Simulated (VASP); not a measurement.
# HI2O (P1) in VASP: single point with r2SCAN

Aim: the single point of HI2O with r2SCAN.

Everything below comes from runs of VASP 6.6.1. Logs are shortened: lines on timing, memory, paths and dates and some standing lists are left out, and cuts for length are marked.

## (1) The crystal as given

The typed cell holds 8 atoms: a = 3.625 Å, b = 7.439 Å, c = 7.025 Å, α = 74.84°, β = 90.20°, γ = 103.96°.

The cell was built by a generator and needn't be a form met in nature.

## (2) Single point, r2SCAN

POSCAR

```
HI2O
1.0
    0.0045757200      3.6254613600      0.0078640600
    7.2174883500     -1.8036664500     -0.0160066000
    1.8750316400     -0.0123198600     -6.7698387700
H I O
2 4 2
Direct
    0.9991400000      0.9925800000      0.7057660000
    0.9823180000      0.0032390000      0.2888160000
    0.1738930000      0.2669790000      0.9328860000
    0.8712730000      0.7516530000      0.0705100000
    0.1373270000      0.3153250000      0.4144660000
    0.8196820000      0.6971990000      0.5793760000
    0.5061330000      0.9947090000      0.6997920000
    0.5113550000      0.9952180000      0.2854160000
```

INCAR.step1

```
PREC     = Accurate       # precision mode
ENCUT    = 520            # plane-wave cutoff, eV
ISMEAR   = -1             # smearing method
SIGMA    = 0.1            # smearing width, eV
LREAL    = F              # projectors in reciprocal space
LASPH    = T              # aspherical terms in the spheres
NELM     = 100            # most SCF steps
NBANDS   = 31             # bands
GGA      = PE             # functional
ALGO     = Normal         # electronic algorithm
EDIFF    = 1E-4           # SCF threshold, eV
LWAVE    = T              # write WAVECAR
LCHARG   = F              # write CHGCAR
```

INCAR.step2

```
PREC     = Accurate       # precision mode
ENCUT    = 520            # plane-wave cutoff, eV
EDIFF    = 1E-6           # SCF threshold, eV
ISMEAR   = -1             # smearing method
SIGMA    = 0.1            # smearing width, eV
LREAL    = F              # projectors in reciprocal space
LASPH    = T              # aspherical terms in the spheres
NELM     = 100            # most SCF steps
ALGO     = Normal         # electronic algorithm
ISIF     = 2              # what is computed and relaxed
LWAVE    = F              # write WAVECAR
LCHARG   = F              # write CHGCAR
METAGGA  = R2SCAN         # meta-GGA
LMIXTAU  = T            
NBANDS   = 31             # bands
ISTART   = 1
```

KPOINTS

```
Automatic mesh
0
Gamma
  5 3 3
  0 0.5 0.5
```

Potentials or basis: VASP PAW PBE potentials, release 64 (H, I, O).

Launch:

```console
> cat potpaw_PBE.64/H/POTCAR potpaw_PBE.64/I/POTCAR potpaw_PBE.64/O/POTCAR > POTCAR
> cp INCAR.step1 INCAR
> mpirun -np 1 vasp_std > vasp.out
> cp INCAR.step2 INCAR
> mpirun -np 1 vasp_std > vasp.out
```

OUTCAR:

```text
PREC = Accurate
   ENCUT = 520
   EDIFF = 1E-6
   ISMEAR = -1
   LREAL = F
   LASPH = T
   NELM = 100
   ISIF = 2
   METAGGA = R2SCAN
   ISTART = 1

 ion  position               nearest neighbor table
   1  0.999  0.993  0.706-
   2  0.982  0.003  0.289-
   3  0.174  0.267  0.933-   5 3.50
   4  0.871  0.752  0.071-   6 3.49
   5  0.137  0.315  0.414-   3 3.50
   6  0.820  0.697  0.579-   4 3.49
   7  0.506  0.995  0.700-
   8  0.511  0.995  0.285-

  LATTYP: Found a triclinic cell.
 ALAT       =     7.4394628137
 B/A-ratio  =     0.9442502202
 C/A-ratio  =     0.4873299144
 COS(alpha) =     0.0035073146
 COS(beta)  =     0.2412252500
 COS(gamma) =     0.2614537980

  Lattice vectors:

 A1 = (  -7.2174883500,   1.8036664500,   0.0160066000)
 A2 = (  -1.8750316400,   0.0123198600,   6.7698387700)
 A3 = (   0.0045757200,   3.6254613600,   0.0078640600)

Analysis of symmetry for initial positions (statically):
=====================================================================
 Subroutine PRICEL returns:
 Original cell was already a primitive cell.

 Routine SETGRP: Setting up the symmetry group for a
 triclinic supercell.

 Subroutine GETGRP returns: Found  1 space group operations
 (whereof  1 operations were pure point group operations)
 out of a pool of  2 trial point group operations.

The static configuration has the point symmetry C_1 .

Analysis of symmetry for dynamics (positions and initial velocities):
=====================================================================
 Subroutine PRICEL returns:
 Original cell was already a primitive cell.

 Routine SETGRP: Setting up the symmetry group for a
 triclinic supercell.

 Subroutine GETGRP returns: Found  1 space group operations
 (whereof  1 operations were pure point group operations)
 out of a pool of  2 trial point group operations.

The dynamic configuration has the point symmetry C_1 .

 Subroutine INISYM returns: Found  1 space group operations
 (whereof  1 operations are pure point group operations),
 and found     1 'primitive' translations

----------------------------------------------------------------------------------------

                                     Primitive cell

  volume of cell :     177.1175

  direct lattice vectors                    reciprocal lattice vectors
     0.004575720  3.625461360  0.007864060     0.068939185  0.275699627  0.018592256
     7.217488350 -1.803666450 -0.016006600     0.138572962 -0.000258146  0.038380806
     1.875031640 -0.012319860 -6.769838770    -0.000247560  0.000320872 -0.147783155

  length of vectors
     3.625472777  7.439462814  7.024714400     0.284795659  0.143790189  0.147783711

  position of ions in fractional coordinates (direct lattice)
     0.999140000  0.992580000  0.705766000
     0.982318000  0.003239000  0.288816000
     0.173893000  0.266979000  0.932886000
     0.871273000  0.751653000  0.070510000
     0.137327000  0.315325000  0.414466000
     0.819682000  0.697199000  0.579376000
     0.506133000  0.994709000  0.699792000
     0.511355000  0.995218000  0.285416000

  ion indices of the primitive-cell ions
   primitive index   ion index
                 1           1
                 2           2
                 3           3
                 4           4
                 5           5
                 6           6
                 7           7
                 8           8

----------------------------------------------------------------------------------------

 KPOINTS: Automatic mesh

Automatic generation of k-mesh.
 Grid dimensions read from file:
 generate k-points for:    5    3    3

 Generating k-lattice:

  Cartesian coordinates                     Fractional coordinates (reciprocal lattice)
     0.013787837  0.055139925  0.003718451     0.200000000  0.000000000  0.000000000
     0.046190987 -0.000086049  0.012793602     0.000000000  0.333333333  0.000000000
    -0.000082520  0.000106957 -0.049261052     0.000000000 -0.000000000  0.333333333

  Length of vectors
     0.056959132  0.047930063  0.049261237

  Shift w.r.t. Gamma in fractional coordinates (k-lattice)
     0.000000000  0.500000000  0.500000000

 Subroutine IBZKPT returns following result:
 ===========================================

 Found     23 irreducible k-points:

 Following reciprocal coordinates:
            Coordinates               Weight
  0.000000  0.166667  0.166667      2.000000
  0.200000  0.166667  0.166667      2.000000
  0.400000  0.166667  0.166667      2.000000
 -0.400000  0.166667  0.166667      2.000000
 -0.200000  0.166667  0.166667      2.000000
 -0.000000  0.500000  0.166667      2.000000
[... 15 lines left out ...]
  0.200000  0.500000  0.500000      2.000000
  0.400000  0.500000  0.500000      2.000000
   k-points           NKPTS =     23   k-points in BZ     NKDIM =     23   number of bands    NBANDS=     31
   number of dos      NEDOS =    301   number of ions     NIONS =      8
   total plane-waves  NPLWV =  84672
   dimension x,y,z NGX =    28 NGY =   56 NGZ =   54
   dimension x,y,z NGXF=    56 NGYF=  112 NGZF=  108
   ions per type =               2   4   2
   NGX,Y,Z   is equivalent  to a cutoff of  12.84, 12.51, 12.78 a.u.
   NGXF,Y,Z  is equivalent  to a cutoff of  25.68, 25.03, 25.56 a.u.
 SYSTEM =  unknown system
   PREC   = accura    normal or accurate (medium, high low for compatibility)
   ISTART =      1    job   : 0-new  1-cont  2-samecut
   ICHARG =      0    charge: 1-file 2-atom 10-const
   ISPIN  =      1    spin polarized calculation?
   LNONCOLLINEAR =      F non collinear calculations
   LSORBIT =      F    spin-orbit coupling
   LASPH  =      T    aspherical Exc in radial PAW
   ENCUT  =  520.0 eV  38.22 Ry    6.18 a.u.   6.74 13.83 13.06*2*pi/ulx,y,z
   NELM   =    100;   NELMIN=  2; NELMDL=  0     # of ELM steps
   EDIFF  = 0.1E-05   stopping-criterion for ELM
   LREAL  =      F    real-space projection
   EDIFFG = 0.1E-04   stopping-criterion for IOM
   NSW    =      0    number of steps for IOM
   IBRION =     -1    ionic relax: 0-MD 1-quasi-New 2-CG
   NFREE  =      0    steps in history (QN), initial steepest desc. (CG)
   ISIF   =      2    stress and relaxation
   ISYM   =      2    0-nonsym 1-usesym 2-fastsym
   POTIM  = 0.5000    time-step for ionic-motion
   TEBEG  =    0.0;   TEEND  =   0.0 temperature during run
   PSTRESS=    0.0 pullay stress
   NELECT =      42.0000    total number of electrons
   NUPDOWN=      -1.0000    fix difference up-down
   EMIN   =  10.00;   EMAX   =-10.00  energy-range for DOS
   EFERMI =   0.00;   METHOD = LEGACY
   ISMEAR =    -1;   SIGMA  =   0.10  broadening in eV -4-tet -1-fermi 0-gaus
   EFERMI_NEDOS =   21; number of points for ismear=-14 and -15
   IALGO  =     38    algorithm
   IMIX   =      4    mixing-type and parameters
     AMIX     =   0.40;   BMIX     =  1.00
     AMIX_MAG =   1.60;   BMIX_MAG =  1.00
  volume/ion in A,a.u.               =      22.14       149.41
  Fermi-wavevector in a.u.,A,eV,Ry     =   1.013299  1.914857 13.970110  1.026774
  Thomas-Fermi vector in A             =   2.146459
   LORBIT       =      0    0 simple, 1 ext, 2 COOP (PROOUT), +10 PAW based schemes
   METAGGA = R2SCAN    functional components
   LHFCALC =     F    Hartree Fock is set to
   AEXX    =    0.0000 exact exchange contribution
   IVDW    =     0    specifies the selected vdW correction
   LEPSILON=     F    determine dielectric tensor
   LRPA    =     F    only Hartree local field effects (RPA)
 non-spin polarized calculation
  energy-cutoff  :      520.00
  volume of cell :      177.12
 maximum number of plane-waves:      4789
   NGX = 13   NGY = 27   NGZ = 27

 number of electron      42.0000004 magnetization

 Free energy of the ion-electron system (eV)
  ---------------------------------------------------
  ext. energy  EPLUGINS =         0.00000000
  ---------------------------------------------------
  free energy    TOTEN  =      -108.63760856 eV

  energy without entropy =     -108.30293304  energy(sigma->0) =     -108.47027080

 E-fermi :   2.8940     XC(G=0):  -9.4926

 val. band max:        2.8682894755   @ k =   0.4000   0.5000   0.5000
 cond. band min:       2.8960064230   @ k =   0.2000   0.1667   0.1667
 fundamental gap:      0.0277169475
 Fermi energy:         2.8939698856

 k-point     1 :       0.0000    0.1667    0.1667
  band No.  band energies     occupation
      1     -14.3724      2.00000
      2     -14.1020      2.00000
      3     -10.4617      2.00000
      4      -9.8489      2.00000
      5      -9.5937      2.00000
      6      -9.4751      2.00000
[... 23 lines left out ...]
     30      11.1789      0.00000
     31      11.6153      0.00000

 k-point     2 :       0.2000    0.1667    0.1667
  band No.  band energies     occupation
      1     -14.2788      2.00000
      2     -14.0346      2.00000
      3     -10.2745      2.00000
      4      -9.7397      2.00000
      5      -9.4007      2.00000
      6      -9.2903      2.00000
[... 23 lines left out ...]
     30      11.8318      0.00000
     31      12.0481      0.00000

 k-point     3 :       0.4000    0.1667    0.1667
  band No.  band energies     occupation
      1     -14.1212      2.00000
      2     -13.9206      2.00000
      3      -9.8461      2.00000
      4      -9.6212      2.00000
      5      -9.1184      2.00000
      6      -8.8959      2.00000
[... 23 lines left out ...]
     30      11.1366      0.00000
     31      11.5408      0.00000

 k-point     4 :      -0.4000    0.1667    0.1667
  band No.  band energies     occupation
      1     -14.1217      2.00000
      2     -13.9208      2.00000
      3      -9.9379      2.00000
      4      -9.4984      2.00000
      5      -9.1530      2.00000
      6      -8.8691      2.00000
[... 601 lines left out ...]
     30      11.8447      0.00000
     31      11.9609      0.00000

 k-point    22 :       0.2000    0.5000    0.5000
  band No.  band energies     occupation
      1     -14.2542      2.00000
      2     -14.0594      2.00000
      3     -10.0534      2.00000
      4      -9.7631      2.00000
      5      -9.6000      2.00000
      6      -9.3902      2.00000
[... 23 lines left out ...]
     30      12.2553      0.00000
     31      12.7049      0.00000

 k-point    23 :       0.4000    0.5000    0.5000
  band No.  band energies     occupation
      1     -14.1101      2.00000
      2     -13.9324      2.00000
      3      -9.6269      2.00000
      4      -9.4818      2.00000
      5      -9.3782      2.00000
      6      -9.0970      2.00000
[... 23 lines left out ...]
     30      11.1334      0.00000
     31      11.2428      0.00000

------------------------ aborting loop because EDIFF is reached ----------------------------------------

  FORCE on cell =-STRESS in cart. coord.  units (eV):
  Direction    XX          YY          ZZ          XY          YZ          ZX
  --------------------------------------------------------------------------------------
  -------------------------------------------------------------------------------------
  Total        0.1802635    -19.1402343     -3.1926904      0.8042688      0.2643450      0.9580795
  in kB        1.6306362   -173.1396120    -28.8805855      7.2752916      2.3912245      8.6666394
  external PRESSURE =     -66.7965204 kB  Pullay stress =       0.0000000 kB

 VOLUME and BASIS-vectors are now :
 -----------------------------------------------------------------------------
  energy-cutoff  :      520.00
  volume of cell :      177.12
      direct lattice vectors                 reciprocal lattice vectors
     0.004575720  3.625461360  0.007864060     0.068939185  0.275699627  0.018592256
     7.217488350 -1.803666450 -0.016006600     0.138572962 -0.000258146  0.038380806
     1.875031640 -0.012319860 -6.769838770    -0.000247560  0.000320872 -0.147783155

 POSITION                                       TOTAL-FORCE (eV/Angst)
 -----------------------------------------------------------------------------------
      8.49184      1.82337     -4.78595        -0.075771     -0.348429      0.177928
      0.56941      3.55196     -1.94756         0.000532     -1.896065     -0.084023
      3.67690      0.13741     -6.31839         0.263247      0.105724      0.038837
      5.56124      1.80217     -0.48252        -0.234701     -0.051122      0.025082
      3.05362     -0.07597     -2.80984        -0.268024     -0.099336     -0.151869
      6.12212      1.70707     -3.92700         0.363065     -0.235895      0.076701
      8.49375      0.03222     -4.74942        -0.004301      0.540953     -0.167902
      7.72048      0.05534     -1.94413        -0.044046      1.984171      0.085245
 -----------------------------------------------------------------------------------
    total drift:                                0.000314     -0.000008     -0.000068

  FREE ENERGIE OF THE ION-ELECTRON SYSTEM (eV)
  ---------------------------------------------------
  free  energy   TOTEN  =      -108.6376085621 eV

  energy  without entropy=     -108.3029330382  energy(sigma->0) =     -108.47027080
```

It took 6.1 min on 1 thread of Intel Xeon Platinum 8488C (Sapphire Rapids), shared host; peak memory 0.35 GiB.

Results:

```yaml
Free_energy: -108.6376 eV
Pressure: -6.7 GPa
Largest_force: 1.986 eV/Å
Band_gap_on_the_k_mesh: none (metal or under the smearing width)
```

Forces in eV/Å, atoms in the order of the input:
```
H   -0.076 -0.348  0.178
H    0.001 -1.896 -0.084
I    0.263  0.106  0.039
I   -0.235 -0.051  0.025
I   -0.268 -0.099 -0.152
I    0.363 -0.236  0.077
O   -0.004  0.541 -0.168
O   -0.044  1.984  0.085
```

Caveat: the PAW data sets were made with another functional, which shifts forces and pressure a little. Spin-orbit coupling is left out, which matters for the levels of I.
